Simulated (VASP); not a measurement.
Consider the following.

```yaml
crystal:
  lattice:
    - [2.84010, 1.63973, 2.32944]
    - [-2.84010, 1.63973, 2.32944]
    - [0.00000, -3.27946, 2.32944]
  atoms:
    - { symbol: K, position: [0.98621, 0.98621, 0.98621] }
    - { symbol: Nb, position: [0.49830, 0.49830, 0.49830] }
    - { symbol: O, position: [0.96743, 0.47077, 0.47077] }
    - { symbol: O, position: [0.47077, 0.96743, 0.47077] }
    - { symbol: O, position: [0.47077, 0.47077, 0.96743] }
```

All values below come from r2SCAN meta-GGA with spin-orbit coupling, VASP's PBE PAW potentials (set 64) (plane waves; VASP 6.6.1). Numerical set-up: 520 eV cut-off, 5×5×5 Γ-centred mesh, Gaussian smearing of 0.050 eV, potentials K_sv Nb_sv O.

The path is coarsely sampled, so an indirect gap can come out somewhat too large.

Problem. Give the energies of bands 33 to 46 at the high-symmetry points, in eV from the valence-band maximum.

Solution. 
| band | Γ | T | H2 | L | S0 | F |
|---|---|---|---|---|---|---|
| 33 | -1.24 | -3.71 | -3.71 | -1.90 | -1.44 | -1.44 |
| 34 | -1.24 | -3.71 | -3.71 | -1.90 | -1.44 | -1.44 |
| 35 | -1.05 | -0.03 | -0.03 | -1.52 | -1.37 | -1.37 |
| 36 | -1.05 | -0.03 | -0.03 | -1.52 | -1.37 | -1.37 |
| 37 | -1.00 | -0.02 | -0.02 | -1.31 | -1.35 | -1.35 |
| 38 | -1.00 | -0.02 | -0.02 | -1.31 | -1.35 | -1.35 |
| 39 | -0.97 | 0.00 | 0.00 | -1.00 | -0.05 | -0.05 |
| 40 | -0.97 | 0.00 | 0.00 | -1.00 | -0.05 | -0.05 |
| 41 | 2.68 | 5.62 | 5.62 | 2.88 | 4.79 | 4.79 |
| 42 | 2.68 | 5.62 | 5.62 | 2.88 | 4.80 | 4.79 |
| 43 | 2.72 | 5.87 | 5.87 | 4.72 | 4.87 | 4.87 |
| 44 | 2.72 | 5.87 | 5.87 | 4.72 | 4.87 | 4.87 |
| 45 | 2.96 | 5.96 | 5.96 | 4.91 | 5.75 | 5.75 |
| 46 | 2.96 | 5.96 | 5.96 | 4.91 | 5.75 | 5.75 |

The gap is indirect, 2.68 eV, from the valence maximum at T-H2 at 0.17 to the conduction minimum at Γ.

The structure comes from a computed database's KNbO3 entry (R3m); how it stands against other phases isn't given here. It was relaxed first.
